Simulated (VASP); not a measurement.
These are LDA (Ceperley-Alder, Perdew-Zunger), VASP's LDA PAW potentials (set 64) (plane waves; VASP 6.6.1) values and carry that method's errors.

Input for VASP

INCAR:
```
! general
SYSTEM           = Mg2Sn
PREC             = Accurate
ENCUT            = 400
LREAL            = .FALSE.   ! projection in real space or not
LASPH            = .TRUE.

! electronic loop
EDIFF            = 1E-7
NELM             = 100   ! most electronic steps
ALGO             = Normal   ! blocked Davidson
LMAXMIX          = 4

! smearing
ISMEAR           = 1   ! Methfessel-Paxton
SIGMA            = 0.1   ! width (eV)

! ions
IBRION           = 6
NSW              = 1
ISIF             = 2
POTIM            = 0.015   ! step
NFREE            = 2

! output
LWAVE            = .FALSE.
LCHARG           = .FALSE.

! other
LPHON_DISPERSION = .TRUE.
```

### POSCAR
```
Mg2Sn
1
    0.0000000000     6.6518189114     6.6518189114
    6.6518189114     0.0000000000     6.6518189114
    6.6518189114     6.6518189114     0.0000000000
Mg Sn
16 8
Direct
  0.1250000000   0.1250000000   0.1250000000
  0.1250000000   0.1250000000   0.6250000000
  0.1250000000   0.6250000000   0.1250000000
  0.1250000000   0.6250000000   0.6250000000
  0.6250000000   0.1250000000   0.1250000000
  0.6250000000   0.1250000000   0.6250000000
  0.6250000000   0.6250000000   0.1250000000
  0.6250000000   0.6250000000   0.6250000000
  0.3750000000   0.3750000000   0.3750000000
  0.3750000000   0.3750000000   0.8750000000
  0.3750000000   0.8750000000   0.3750000000
  0.3750000000   0.8750000000   0.8750000000
  0.8750000000   0.3750000000   0.3750000000
  0.8750000000   0.3750000000   0.8750000000
  0.8750000000   0.8750000000   0.3750000000
  0.8750000000   0.8750000000   0.8750000000
  0.0000000000   0.0000000000   0.0000000000
  0.0000000000   0.0000000000   0.5000000000
  0.0000000000   0.5000000000   0.0000000000
  0.0000000000   0.5000000000   0.5000000000
  0.5000000000   0.0000000000   0.0000000000
  0.5000000000   0.0000000000   0.5000000000
  0.5000000000   0.5000000000   0.0000000000
  0.5000000000   0.5000000000   0.5000000000
```

File KPOINTS:
```
Regular mesh
0
Gamma
3 3 3
```

File QPOINTS:
```
k-points along high-symmetry lines
13
Line-mode
Cartesian
  0.000000   0.000000   0.000000 ! GAMMA
  0.000000   0.150335   0.000000 ! X

  0.000000   0.150335   0.000000 ! X
  0.037584   0.150335   0.037584 ! U

  0.112751   0.112751   0.000000 ! K
  0.000000   0.000000   0.000000 ! GAMMA

  0.000000   0.000000   0.000000 ! GAMMA
  0.075167   0.075167   0.075167 ! L

  0.075167   0.075167   0.075167 ! L
  0.075167   0.150335   0.000000 ! W

  0.075167   0.150335   0.000000 ! W
  0.000000   0.150335   0.000000 ! X
```

POTCAR, in this order: Mg Sn_d (LDA.64 set). Program: vasp_std.

The resulting files:

**OSZICAR**
```
       N       E                     dE             d eps       ncg     rms          rms(c)
DAV:   1     0.120744337222E+04    0.12074E+04   -0.54869E+04   696   0.156E+03
DAV:   2     0.122167682783E+03   -0.10853E+04   -0.10598E+04   688   0.426E+02
DAV:   3    -0.622349859053E+02   -0.18440E+03   -0.17618E+03   806   0.173E+02
DAV:   4    -0.739991064710E+02   -0.11764E+02   -0.11595E+02   784   0.474E+01
DAV:   5    -0.743743217497E+02   -0.37522E+00   -0.37465E+00   884   0.835E+00    0.101E+01
DAV:   6    -0.719697568529E+02    0.24046E+01   -0.30263E+00   776   0.331E+00    0.541E+00
DAV:   7    -0.712937725248E+02    0.67598E+00   -0.23546E+00   766   0.395E+00    0.116E+00
DAV:   8    -0.712865349681E+02    0.72376E-02   -0.20827E-01   768   0.206E+00    0.491E-01
DAV:   9    -0.712852144355E+02    0.13205E-02   -0.20870E-02   804   0.726E-01    0.151E-01
DAV:  10    -0.712846470878E+02    0.56735E-03   -0.21015E-03   912   0.149E-01    0.353E-02
DAV:  11    -0.712846452754E+02    0.18124E-05   -0.39015E-04   828   0.753E-02    0.223E-02
DAV:  12    -0.712846451373E+02    0.13808E-06   -0.14493E-05   840   0.203E-02    0.121E-02
DAV:  13    -0.712846408940E+02    0.42433E-05   -0.19040E-05   776   0.154E-02    0.117E-03
DAV:  14    -0.712846409839E+02   -0.89889E-07   -0.86206E-07   600   0.296E-03
   1 F= -.71284641E+02 E0= -.71284475E+02  d E =-.498560E-03
 Found     2 degrees of freedom:
       N       E                     dE             d eps       ncg     rms          rms(c)
DAV:   1    -0.712841821640E+02    0.45873E-03   -0.98204E-03  1732   0.290E-01    0.309E-02
DAV:   2    -0.712842146466E+02   -0.32483E-04   -0.43930E-04  1936   0.118E-01    0.135E-02
DAV:   3    -0.712842137674E+02    0.87915E-06   -0.33604E-05  1540   0.387E-02    0.868E-03
DAV:   4    -0.712842132140E+02    0.55343E-06   -0.45927E-06  1848   0.119E-02    0.299E-03
DAV:   5    -0.712842132785E+02   -0.64494E-07   -0.10776E-06  1632   0.862E-03    0.996E-04
DAV:   6    -0.712842132882E+02   -0.96679E-08   -0.25332E-07  1010   0.248E-03
   2 F= -.71284213E+02 E0= -.71284047E+02  d E =-.499342E-03
       N       E                     dE             d eps       ncg     rms          rms(c)
DAV:   1    -0.712841192412E+02    0.94037E-04   -0.32596E-02  1484   0.457E-01    0.558E-02
DAV:   2    -0.712842187381E+02   -0.99497E-04   -0.14230E-03  1944   0.242E-01    0.266E-02
DAV:   3    -0.712842136405E+02    0.50976E-05   -0.11294E-04  1542   0.631E-02    0.142E-02
DAV:   4    -0.712842130856E+02    0.55485E-06   -0.16649E-05  1632   0.196E-02    0.543E-03
DAV:   5    -0.712842132678E+02   -0.18223E-06   -0.24835E-06  1556   0.102E-02    0.265E-03
DAV:   6    -0.712842132878E+02   -0.19949E-07   -0.44959E-07  1282   0.526E-03
   3 F= -.71284213E+02 E0= -.71284047E+02  d E =-.499329E-03
       N       E                     dE             d eps       ncg     rms          rms(c)
DAV:   1    -0.712814171645E+02    0.27961E-02   -0.11300E+00  1110   0.252E+00    0.167E-01
DAV:   2    -0.712840137191E+02   -0.25966E-02   -0.27772E-02  1368   0.637E-01    0.591E-02
DAV:   3    -0.712840287039E+02   -0.14985E-04   -0.58057E-04  1398   0.123E-01    0.512E-02
DAV:   4    -0.712840166978E+02    0.12006E-04   -0.40559E-05  1296   0.398E-02    0.239E-02
DAV:   5    -0.712840144610E+02    0.22368E-05   -0.12501E-05  1268   0.290E-02    0.276E-03
DAV:   6    -0.712840143873E+02    0.73773E-07   -0.31552E-06  1192   0.255E-02    0.117E-03
DAV:   7    -0.712840145994E+02   -0.21217E-06   -0.19580E-06  1308   0.699E-03    0.200E-03
DAV:   8    -0.712840145882E+02    0.11185E-07   -0.18322E-07   656   0.270E-03
   4 F= -.71284015E+02 E0= -.71283850E+02  d E =-.494235E-03
       N       E                     dE             d eps       ncg     rms          rms(c)
DAV:   1    -0.712741666737E+02    0.98479E-02   -0.40045E+00  1136   0.543E+00    0.324E-01
DAV:   2    -0.712839973928E+02   -0.98307E-02   -0.10766E-01  1336   0.137E+00    0.124E-01
DAV:   3    -0.712840817741E+02   -0.84381E-04   -0.32350E-03  1242   0.229E-01    0.961E-02
DAV:   4    -0.712840210505E+02    0.60724E-04   -0.25384E-04  1334   0.755E-02    0.449E-02
DAV:   5    -0.712840148394E+02    0.62111E-05   -0.43761E-05  1202   0.301E-02    0.870E-03
DAV:   6    -0.712840146285E+02    0.21091E-06   -0.35700E-06  1532   0.130E-02    0.287E-03
DAV:   7    -0.712840146068E+02    0.21668E-07   -0.27390E-07   856   0.998E-03
   5 F= -.71284015E+02 E0= -.71283850E+02  d E =-.494130E-03
```

File OUTCAR:
```
------------------------ aborting loop because EDIFF is reached ----------------------------------------
  FORCE on cell =-STRESS in cart. coord.  units (eV):
  Direction    XX          YY          ZZ          XY          YZ          ZX
  --------------------------------------------------------------------------------------
  Total       -0.1660673     -0.1636343     -0.1636343      0.0000000      0.0000000      0.0000000
  in kB       -0.4520053     -0.4453830     -0.4453830      0.0000000      0.0000000      0.0000000
  external PRESSURE =      -0.4475904 kB  Pullay stress =       0.0000000 kB
  volume of cell :      588.64
      direct lattice vectors                 reciprocal lattice vectors
     0.000000000  6.651818911  6.651818911    -0.075167410  0.075167410  0.075167410
     6.651818911  0.000000000  6.651818911     0.075167410 -0.075167410  0.075167410
     6.651818911  6.651818911  0.000000000     0.075167410  0.075167410 -0.075167410
 POSITION                                       TOTAL-FORCE (eV/Angst)
 -----------------------------------------------------------------------------------
      1.66295      1.66295      1.66295        -0.009151     -0.008905     -0.008905
      4.98886      4.98886      1.66295        -0.009397     -0.009238      0.009238
      4.98886      1.66295      4.98886        -0.009397      0.009238     -0.009238
      8.31477      4.98886      4.98886        -0.000142     -0.000090     -0.000090
      1.66295      4.98886      4.98886        -0.009151      0.008905      0.008905
      4.98886      8.31477      4.98886        -0.000146     -0.000127      0.000127
      4.98886      4.98886      8.31477        -0.000146      0.000127     -0.000127
      8.31477      8.31477      8.31477        -0.000142      0.000090      0.000090
      4.98886      4.98886      4.98886        -0.000146      0.000127      0.000127
      8.31477      8.31477      4.98886        -0.000142      0.000090     -0.000090
      8.31477      4.98886      8.31477        -0.000142     -0.000090      0.000090
     11.64068      8.31477      8.31477        -0.009397      0.009238      0.009238
      4.98886      8.31477      8.31477        -0.000146     -0.000127     -0.000127
      8.31477     11.64068      8.31477        -0.009151      0.008905     -0.008905
      8.31477      8.31477     11.64068        -0.009151     -0.008905      0.008905
     11.64068     11.64068     11.64068        -0.009397     -0.009238     -0.009238
     -0.01500      0.00000      0.00000         0.083880     -0.000000      0.000000
      3.32591      3.32591      0.00000        -0.003774     -0.006212      0.000000
      3.32591      0.00000      3.32591        -0.003774     -0.000000     -0.006212
      6.65182      3.32591      3.32591         0.005876     -0.000000      0.000000
      0.00000      3.32591      3.32591         0.005876     -0.000000      0.000000
      3.32591      6.65182      3.32591        -0.003774     -0.000000      0.006212
      3.32591      3.32591      6.65182        -0.003774      0.006212      0.000000
      6.65182      6.65182      6.65182        -0.005191     -0.000000      0.000000
 -----------------------------------------------------------------------------------
    total drift:                                0.000707     -0.000002     -0.000002
  FREE ENERGIE OF THE ION-ELECTRON SYSTEM (eV)
  ---------------------------------------------------
  free  energy   TOTEN  =       -71.2840146068 eV

  energy  without entropy=      -71.2835204771  energy(sigma->0) =      -71.28384990
```
(Selected blocks of OUTCAR.)

The cell is a supercell, built from a database entry that may be metastable or hypothetical.
